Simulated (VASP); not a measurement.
Computed with PBE GGA, VASP's PBE PAW potentials (set 64) (plane waves; VASP 6.6.1).

VASP input:

### INCAR
```
! general
SYSTEM   =  ZnSiP2
PREC     =  Accurate
ENCUT    =  300
LREAL    =  .False.
LASPH    =  .True.

! electronic loop
EDIFF    =  1E-6
NELM     =  100
ALGO     =  Normal
LMAXMIX  =  4

! smearing
ISMEAR   =  0
SIGMA    =  0.02

! functional
GGA      =  PE

! ions
ISIF     =  2

! output
LWAVE    =  .False.
LCHARG   =  .False.
```

KPOINTS:
```
Automatic mesh
0
Gamma
10 10 10
0 0 0
```

File POSCAR:
```
ZnSiP2
6.5379840
 -0.4174727255   0.4174727255   0.8071139360
  0.4174727255  -0.4174727255   0.8071139360
  0.4174727255   0.4174727255  -0.8071139360
Zn Si P
2 2 4
direct
  0.0000000000   0.0000000000   0.0000000000
  0.7500000000   0.2500000000   0.5000000000
  0.5000000000   0.5000000000   0.0000000000
  0.2500000000   0.7500000000   0.5000000000
  0.8750000000   0.8560000000   0.4810000000
  0.1440000000   0.6250000000   0.0190000000
  0.3750000000   0.3940000000   0.5190000000
  0.6060000000   0.1250000000   0.9810000000
```

POTCAR, in this order: Zn Si P (PBE.64 set). Program: vasp_std.

What VASP printed:

**OSZICAR**
```
       N       E                     dE             d eps       ncg     rms          rms(c)
DAV:   1     0.233793444189E+03    0.23379E+03   -0.16769E+04  6324   0.113E+03
DAV:   2    -0.178093950531E+02   -0.25160E+03   -0.24532E+03  7024   0.273E+02
DAV:   3    -0.379754853783E+02   -0.20166E+02   -0.20069E+02  7728   0.849E+01
DAV:   4    -0.384190570249E+02   -0.44357E+00   -0.44278E+00  7521   0.132E+01
DAV:   5    -0.384307729049E+02   -0.11716E-01   -0.11713E-01  8059   0.202E+00    0.114E+01
DAV:   6    -0.372262748831E+02    0.12045E+01   -0.35613E+00  8812   0.470E+01    0.776E+00
DAV:   7    -0.371904358003E+02    0.35839E-01   -0.27548E+00  7178   0.911E+00    0.340E+00
DAV:   8    -0.371780858740E+02    0.12350E-01   -0.67396E-02  8878   0.214E+00    0.139E+00
DAV:   9    -0.371760986721E+02    0.19872E-02   -0.30221E-02  8807   0.210E+00    0.206E-01
DAV:  10    -0.371759678385E+02    0.13083E-03   -0.28399E-03  8913   0.833E-01    0.137E-01
DAV:  11    -0.371762441632E+02   -0.27632E-03   -0.90973E-04  7570   0.161E-01    0.588E-02
DAV:  12    -0.371762741042E+02   -0.29941E-04   -0.35598E-05  7645   0.369E-02    0.276E-02
DAV:  13    -0.371762885558E+02   -0.14452E-04   -0.51841E-05  9320   0.799E-02    0.819E-03
DAV:  14    -0.371762879358E+02    0.62005E-06   -0.12049E-05  8443   0.500E-02    0.480E-03
DAV:  15    -0.371762885218E+02   -0.58602E-06   -0.23194E-06  5437   0.106E-02
   1 F= -.37176289E+02 E0= -.37176289E+02  d E =-.356015E-12
```

File OUTCAR:
```
------------------------ aborting loop because EDIFF is reached ----------------------------------------
  FORCE on cell =-STRESS in cart. coord.  units (eV):
  Direction    XX          YY          ZZ          XY          YZ          ZX
  --------------------------------------------------------------------------------------
  Total       -1.5106791     -1.5106791     -1.1613392      0.0000000     -0.0000000      0.0000000
  in kB      -15.3921820    -15.3921820    -11.8327876      0.0000000     -0.0000000      0.0000000
  external PRESSURE =     -14.2057172 kB  Pullay stress =       0.0000000 kB
  volume of cell :      157.25
      direct lattice vectors                 reciprocal lattice vectors
    -2.729430000  2.729430000  5.276898000     0.000000000  0.183188431  0.094752637
     2.729430000 -2.729430000  5.276898000     0.183188431  0.000000000  0.094752637
     2.729430000  2.729430000 -5.276898000     0.183188431  0.183188431  0.000000000
 POSITION                                       TOTAL-FORCE (eV/Angst)
 -----------------------------------------------------------------------------------
      0.00000      0.00000      0.00000        -0.000000      0.000000     -0.000000
      0.00000      2.72943      2.63845        -0.000000      0.000000      0.000000
      0.00000      0.00000      5.27690        -0.000000      0.000000      0.000000
      2.72943      0.00000      2.63845        -0.000000      0.000000      0.000000
      1.26100      1.36471      6.59612         0.045875      0.000000      0.000000
      1.36472     -1.26100      3.95767        -0.000000     -0.045875      0.000000
      1.46843      1.36471      1.31922        -0.045875      0.000000      0.000000
      1.36471      3.99043     -1.31922        -0.000000      0.045875      0.000000
 -----------------------------------------------------------------------------------
    total drift:                               -0.000059     -0.000059     -0.000063
  FREE ENERGIE OF THE ION-ELECTRON SYSTEM (eV)
  ---------------------------------------------------
  free  energy   TOTEN  =       -37.1762885218 eV

  energy  without entropy=      -37.1762885218  energy(sigma->0) =      -37.17628852
```
(Selected blocks of OUTCAR.)

**OUTCAR**
```
 val. band max:        4.2667289402   @ k =   0.0000   0.0000   0.0000

 cond. band min:       5.6361828867   @ k =   0.0000   0.0000   0.0000


 Fermi energy:         4.3498473157

 k-point     1 :       0.0000    0.0000    0.0000
  band No.  band energies     occupation
      1      -8.5342      2.00000
      2      -5.7158      2.00000
      3      -5.7158      2.00000
      4      -5.7077      2.00000
      5      -4.1982      2.00000
      6      -2.3829      2.00000
      7      -2.3326      2.00000
      8      -2.3326      2.00000
      9      -2.3158      2.00000
     10      -2.2047      2.00000
     11      -2.1944      2.00000
     12      -2.1752      2.00000
     13      -2.0790      2.00000
     14      -2.0767      2.00000
     15      -2.0767      2.00000
     16      -1.8656      2.00000
     17      -0.2922      2.00000
     18       0.0497      2.00000
     19       0.0497      2.00000
     20       0.3635      2.00000
     21       0.8900      2.00000
     22       2.0286      2.00000
     23       2.0286      2.00000
     24       4.1144      2.00000
     25       4.1144      2.00000
     26       4.2667      2.00000
     27       5.6362      0.00000
     28       6.1565      0.00000
     29       6.5640      0.00000
     30       7.5533      0.00000
     31       7.5534      0.00000

 k-point     2 :       0.1000    0.0000   -0.0000
  band No.  band energies     occupation
      1      -8.4908      2.00000
      2      -5.8313      2.00000
      3      -5.7554      2.00000
      4      -5.7215      2.00000
      5      -4.0855      2.00000
      6      -2.3860      2.00000
      7      -2.3826      2.00000
      8      -2.3288      2.00000
      9      -2.3050      2.00000
     10      -2.2389      2.00000
     11      -2.2086      2.00000
     12      -2.1533      2.00000
     13      -2.1114      2.00000
     14      -2.0807      2.00000
     15      -2.0520      2.00000
     16      -1.7952      2.00000
     17      -0.3125      2.00000
...
```

At this cut-off the stress carries a Pulay error, which pulls relaxed volumes low.

The structure is a typed ZnSiP2 crystal. The cell was not relaxed at this level. The run is one of a series of settings (KPOINTS 10×10×10 Γ-centred mesh against the base run), some of them coarse on purpose.
